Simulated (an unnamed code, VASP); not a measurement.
# InGaP2: VASP beside the unnamed code

One calculation is typed for both programs; each brings its own data sets. How far apart do they land? Of the first pair: The structure shown is the start of the unnamed-code relaxation below; VASP solves that cell, so the two are compared at the walk's first step.

Method: plane waves, with VASP 6.6.1 beside it; LDA, in the unnamed code.

## 1. The structure

The cell holds 16 atoms: 4 Ga, 8 P and 4 In. Cell: a = 3.927 Å, b = 3.927 Å, c = 23.075 Å, α = 90.0°, β = 90.0°, γ = 90.0°. It derives from GaP and InP. As first built, before any earlier steps moved the atoms or strained the cell (in the runner's words): kind superlattice; a GaP; b InP; planes_each 8; in_plane_lattice_ang 5.5531; series ['offset GaP InP', 5.5531, 'in-plane lattice (Å)']. The structure's axis is c.

## 2. The unnamed code: relaxation, LDA

The unnamed code runs on its default PAW (the set named soft_2) files.

The two programs are compared at the cell with which this relaxation starts, whose forces are those of its first step.

Input file input.yaml:

```yaml
crystal:
  lattice:
    - [3.9266523443, 0.0, 0.0]
    - [0.0, 3.9266523443, 0.0]
    - [0.0, 0.0, 23.07455]
  atoms:
    - { symbol: Ga, position: [0.0, 0.0, 0.0] }
    - { symbol: P, position: [0.5, 0.0, 0.0578300823] }
    - { symbol: Ga, position: [0.5, 0.5, 0.1156601646] }
    - { symbol: P, position: [0.0, 0.5, 0.1734902468] }
    - { symbol: Ga, position: [0.0, 0.0, 0.2313203291] }
    - { symbol: P, position: [0.5, 0.0, 0.2891504114] }
    - { symbol: Ga, position: [0.5, 0.5, 0.3469804937] }
    - { symbol: P, position: [0.0, 0.5, 0.4048105759] }
    - { symbol: In, position: [0.0, 0.0, 0.4626406582] }
    - { symbol: P, position: [0.5, 0.0, 0.5298105759] }
    - { symbol: In, position: [0.5, 0.5, 0.5969804937] }
    - { symbol: P, position: [0.0, 0.5, 0.6641504114] }
    - { symbol: In, position: [0.0, 0.0, 0.7313203291] }
    - { symbol: P, position: [0.5, 0.0, 0.7984902468] }
    - { symbol: In, position: [0.5, 0.5, 0.8656601646] }
    - { symbol: P, position: [0.0, 0.5, 0.9328300823] }
kpoints:
  mp_grid: { grid: [6, 6, 1] }
scf:
  occupations: { method: fermi_dirac, width: 0.02 }
  n_extra_bands: 16
hamiltonian:
  xc: lda
  pseudopotentials: { kind: paw }
output:
  forces: true
relax:
  f_tol: 0.03
  max_steps: 40
  cell: { fix: [a, b, angles] }
```

Started as:

```bash
$ dft run input.yaml --threads 3 --pin off --max-ram 8192MiB --backend cpu --events-out ev --progress --plain --runs-dir out
```

Numbers of over 12 decimals in the logs are rounded to 6 here.

Log:

```text
scf.n_extra_bands = 16 over 72 filled bands (N_el = 144.0): the run solves 88 bands
Engine: dft, x86_64-unknown-linux-gnu
Pseudopotentials: kind: paw
Pseudopotential: Ga, paw, valence charge 13, recommended cutoff 420 eV (normal), Ga.paw
Pseudopotential: P, paw, valence charge 5, recommended cutoff 420 eV (normal), P.paw
Pseudopotential: In, paw, valence charge 13, recommended cutoff 420 eV (normal), In.paw
Functional definition: SPW92
  exchange = slater_x
  correlation = pw_c
Crystal: 16 atoms, lattice volume = 355.777 Å³
Basis set: ecut = 420 eV, 7013 PW (Γ)
Bands: 88, of which v1, the nominal top of the filled ones, is band 72 counted from 1 (71 counted from 0)
Symmetry: 4 space group operations
Space group: Pmm2 (ITA 25), of the structure as read, at distance tolerance 7.1e-5 Å
k-points: 16 of 36
Non-local potential: Ga, projectors of the file, l = 0: 2, l = 1: 2, l = 2: 3, l = 3: 1
Non-local potential: P, projectors of the file, l = 0: 2, l = 1: 2, l = 2: 2
Non-local potential: In, projectors of the file, l = 0: 2, l = 1: 2, l = 2: 2, l = 3: 2
PAW form: soft (Blöchl's): semilocal exchange-correlation on the pseudo side does not see the compensation charge
PAW frozen core: Ga, regenerated for the run's functional, and the local potential with it (the file was generated under x = pbe(κ = 0.804, μ = 0.219515), c = pbe(β = 0.066725))
PAW frozen core: P, regenerated for the run's functional, and the local potential with it (the file was generated under x = pbe(κ = 0.804, μ = 0.219515), c = pbe(β = 0.066725))
PAW frozen core: In, regenerated for the run's functional, and the local potential with it (the file was generated under x = pbe(κ = 0.804, μ = 0.219515), c = pbe(β = 0.066725))
PAW one-centre angular grid: Ga, 590 points (default); XC on 64 Gauss nodes
PAW one-centre angular grid: P, 110 points (default); XC on 64 Gauss nodes
PAW one-centre angular grid: In, 590 points (default); XC on 64 Gauss nodes
Initial density: superposition of atomic densities (neutral atoms: chi_scale 0, normalization atom), corrected by the library's trained network
Initial wavefunctions: pseudopotential atomic-orbital guess
Functional: x = slater, c = lda
SCF iter   1: F=—  HF=-42468.497844 eV  |F-HF|=—  |Δ(HF+E_count)|=         —  Δρ=7.35e-3  dr2=2.40e-1  ethr=1.77e-3  ⟨swp⟩=8.4  Hψ=6428  notcnv=0  defer=15
preconditioner: auto → Resta (q_TF=auto, 2.347 Å⁻¹)  ε∞=4.0  [insulator: Δε(μ)=0.770 eV  Ē_g=13.559 eV  σ=0.020 eV  W_gap=1.00  n_scr=88 (ndim 8)  ℏωp=23.6 eV  f_vac=0.012  D(μ)=0.00/eV (n_scr^D=0)  ε∞_Penn≈4.0]
SCF iter   2: F=—  HF=-42468.436079 eV  |F-HF|=—  |Δ(HF+E_count)|=   6.18e-2  Δρ=3.53e-3  dr2=4.44e-2  ethr=1.67e-4  ⟨swp⟩=2.6  Hψ=2040  notcnv=0  defer=142
SCF iter   3: F=—  HF=-42468.426313 eV  |F-HF|=—  |Δ(HF+E_count)|=   9.77e-3  Δρ=1.09e-3  dr2=1.57e-2  ethr=3.08e-5  ⟨swp⟩=3.7  Hψ=2407  notcnv=0  defer=142
SCF iter   4: F=—  HF=-42468.424412 eV  |F-HF|=—  |Δ(HF+E_count)|=   1.90e-3  Δρ=3.71e-4  dr2=6.36e-4  ethr=1.09e-5  ⟨swp⟩=2.5  Hψ=1597  notcnv=0  defer=142
SCF iter   5: F=—  HF=-42468.424389 eV  |F-HF|=—  |Δ(HF+E_count)|=   2.30e-5  Δρ=8.77e-5  dr2=6.63e-5  ethr=4.42e-7  ⟨swp⟩=2.4  Hψ=1706  notcnv=0  defer=142
SCF iter   6: F=—  HF=-42468.424535 eV  |F-HF|=—  |Δ(HF+E_count)|=   1.46e-4  Δρ=3.69e-5  dr2=1.56e-5  ethr=4.60e-8  ⟨swp⟩=2.9  Hψ=2694  notcnv=0  defer=142
SCF iter   7: F=—  HF=-42468.424533 eV  |F-HF|=—  |Δ(HF+E_count)|=   1.43e-6  Δρ=1.33e-5  dr2=8.69e-7  ethr=1.09e-8  ⟨swp⟩=2.1  Hψ=2426  notcnv=0  defer=142
SCF iter   8: F=—  HF=-42468.424533 eV  |F-HF|=—  |Δ(HF+E_count)|=   9.17e-8  Δρ=5.27e-6  dr2=1.46e-7  ethr=6.03e-10  ⟨swp⟩=2.0  Hψ=2418  notcnv=0  defer=142
SCF iter   9: F=-42468.424533 eV  HF=-42468.424533 eV  |F-HF|=5.82e-10  |Δ(HF+E_count)|=   5.56e-8  Δρ=1.32e-6  dr2=1.03e-8  ethr=6.94e-11  ⟨swp⟩=4.5  Hψ=4958  notcnv=0
SCF 1 converged in 9 iterations: F = -42468.424533 eV  dr2 = 1.03e-8
  greatest PAW one-centre occupation: 0.995 electrons in one spin orbital (limit 2), on the Ga atom at site 0 (counted from 0), in its partial waves of l = 2
relax step   1: F+E_penalty+E_count = -42468.42453318 eV  Δ(F+E_penalty+E_count) = +0.000e0 eV  max|allowed force component| = 1.727e0 eV/Å  Δτ_max = 0.0000 Å  P = -0.237 GPa  Ω = 355.777 Å³  fix = [a, b, alpha, beta, gamma]  reactions: a +0.076, b +1.022 GPa  (9 SCF iters, dr2 threshold 1.00e-7 eV, accepted)
[...]
relax step   2: F+E_penalty+E_count = -42468.82153526 eV  Δ(F+E_penalty+E_count) = -3.970e-1 eV  max|allowed force component| = 2.194e-1 eV/Å  Δτ_max = 0.1397 Å  P = +0.823 GPa  Ω = 349.547 Å³  energy of the carried Pulay correction = +1.598e-3 eV  fix = [a, b, alpha, beta, gamma]  reactions: a +1.040, b +1.154 GPa  (7 SCF iters, dr2 threshold 1.60e-6 eV, accepted)
[...]
relax step   3: F+E_penalty+E_count = -42468.83164167 eV  Δ(F+E_penalty+E_count) = -1.011e-2 eV  max|allowed force component| = 5.709e-3 eV/Å  Δτ_max = 0.0340 Å  P = +0.630 GPa  Ω = 350.279 Å³  energy of the carried Pulay correction = +1.409e-3 eV  fix = [a, b, alpha, beta, gamma]  reactions: a +0.943, b +0.950 GPa  (6 SCF iters, dr2 threshold 1.60e-6 eV, accepted)
[...]
relax step   4: F+E_penalty+E_count = -42468.83031274 eV  Δ(F+E_penalty+E_count) = +1.329e-3 eV  max|allowed force component| = 5.728e-3 eV/Å  Δτ_max = 0.0000 Å  P = +0.627 GPa  Ω = 350.279 Å³  fix = [a, b, alpha, beta, gamma]  reactions: a +0.942, b +0.949 GPa  stress off target by 8.61e-3 GPa on what of the cell is left free  SCF on the basis re-selected at this cell (its energy is not comparable with the rows above)  (6 SCF iters)
basis re-selected at this cell: Δ(F+E_penalty+E_count) = +1.329e-3 eV, ΔP = -0.002 GPa vs the last step (what re-selecting the basis moved, of the pressure what is left beyond the Pulay correction that the steps carried, after the strain that the cell walked since its last selection, with what the two solves' SCF thresholds leave and, on support functions, any second-order correction that the steps lacked; it is no m [...]
SCF converged after 6 iterations
Free energy (F): -42468.830313 eV
Harris-Foulkes:  -42468.830313 eV  (|F-HF|=7.28e-12)
Internal energy: -42468.830313 eV  (E = F + TS)
E sigma→0 (E₀):  -42468.830313 eV
Fermi energy:    7.880812 eV
--- Per-component energies (eV) ---
  E_band       = -431.024124
  E_kinetic    = 2012.625813
  E_local      = -14955.523818  (includes V_loc(G=0)·N_el)
  E_nonlocal   = 3472.038809
  E_hartree    = 6555.690846
  E_xc         = -1621.643386
  E_vxc        = -1129.683912  (∫ρ·V_xc dr)
  E_paw        = -28037.715683  (= ΣΔE_a)
  E_vpaw       = -2941.862596  (= ΣTr[D̂ρ^β])
  E_aug_tail   = -0.000364  (compensation charges beyond the density's cutoff)
  E_ewald      = -9903.293407
  E_core_change = 8.990877  (= ΣΔE_core)
  E_smearing   = -0.000000  (= −TS)
  E_closure    = 0.000000  (closes the sum)
  Σ components = -42468.830313   (vs F -42468.830313, Δ=0.00e0)
--- Forces (eV/Å), atoms counted from 1 ---
  atom   1  Ga     0.00000000    -0.00000000    -0.00026829
  atom   2  P     -0.00000000     0.00000000     0.00567903
  atom   3  Ga    -0.00000000     0.00000000     0.00475321
  atom   4  P      0.00000000    -0.00000000    -0.00096134
  atom   5  Ga    -0.00000000     0.00000000     0.00365789
  atom   6  P     -0.00000000     0.00000000     0.00046800
  atom   7  Ga    -0.00000000     0.00000000     0.00298086
  atom   8  P      0.00000000    -0.00000000    -0.00392506
  atom   9  In     0.00000000    -0.00000000    -0.00205062
  atom  10  P      0.00000000    -0.00000000    -0.00118608
  atom  11  In    -0.00000000     0.00000000     0.00403911
  atom  12  P      0.00000000    -0.00000000    -0.00557766
  atom  13  In     0.00000000    -0.00000000    -0.00234925
  atom  14  P      0.00000000    -0.00000000    -0.00572814
  atom  15  In     0.00000000    -0.00000000    -0.00179508
  atom  16  P     -0.00000000     0.00000000     0.00226295
  max |Σ_I F_I| component: 4.74e-7 eV/Å
--- Stress (GPa, compression-positive) ---
        0.941881       0.000000      -0.000000
        0.000000       0.949115      -0.000000
       -0.000000      -0.000000      -0.008612
  P = ⅓ Tr σ = 0.6275 GPa (6.275 kbar)
--- Relaxed structure (3 steps of the walk, 3 accepted, 1 SCFs on fresh bases) ---
  F+E_penalty+E_count = -42468.83031274 eV   max|allowed force component| = 5.728e-3 eV/Å   (the final SCF, on the basis selected at the relaxed cell)
  cell:  # Å, volume = 350.2794 Å³
    - [3.9266523443, 0, 0]
    - [0, 3.9266523443, 0]
    - [0, 0, 22.717978]
  atoms:
    - { symbol: Ga, position: [-4.160151333591662e-18, 0, -0.00425106] }
    - { symbol: P, position: [0.5, 0, 0.053437] }
    - { symbol: Ga, position: [0.5, 0.5, 0.111064] }
    - { symbol: P, position: [-4.655389697522053e-18, 0.5, 0.168733] }
    - { symbol: Ga, position: [-4.8252503922374476e-18, 0, 0.226390] }
    - { symbol: P, position: [0.5, 0.0, 0.284056] }
    - { symbol: Ga, position: [0.5, 0.5, 0.341816] }
    - { symbol: P, position: [-5.73994071784449e-18, 0.5, 0.398945] }
    - { symbol: In, position: [4.125267431811885e-18, 0, 0.466856] }
    - { symbol: P, position: [0.5, 0, 0.534156] }
    - { symbol: In, position: [0.5, 0.5, 0.601522] }
    - { symbol: P, position: [4.666319888113902e-18, 0.5, 0.668919] }
    - { symbol: In, position: [4.850359415519552e-18, 0, 0.736277] }
    - { symbol: P, position: [0.5, 0, 0.803630] }
    - { symbol: In, position: [0.5, 0.5, 0.870869] }
    - { symbol: P, position: [5.7502211934834714e-18, 0.5, 0.938706] }
```

Wall time 48 s (3 threads of Intel Xeon at 2.80GHz (Skylake/Cascade Lake), shared host); peak memory 1 GiB.

In the SCF lines HF is the Harris–Foulkes energy and dr2 the Hartree energy of the density residual, in eV; the loop may stop once dr2 is under the threshold and the program's other checks hold. Hψ counts applications of the Hamiltonian.

[end of part 1 of 2]

[Lines on the potential files, build, host, timing and source positions are cut from VASP's logs without a mark.]

[Logs are printed without paths, hosts, clocks, repeated set-up lines and the standing remarks that a program may print on its own settings, such as how far it seeks lower states.]

[Hosts, paths, dates, database ids (printed as entryN), source tags and the programs' standing remarks are cut or masked in the printed files.]

[VASP runs that did not converge can be left out without a line of their own.]
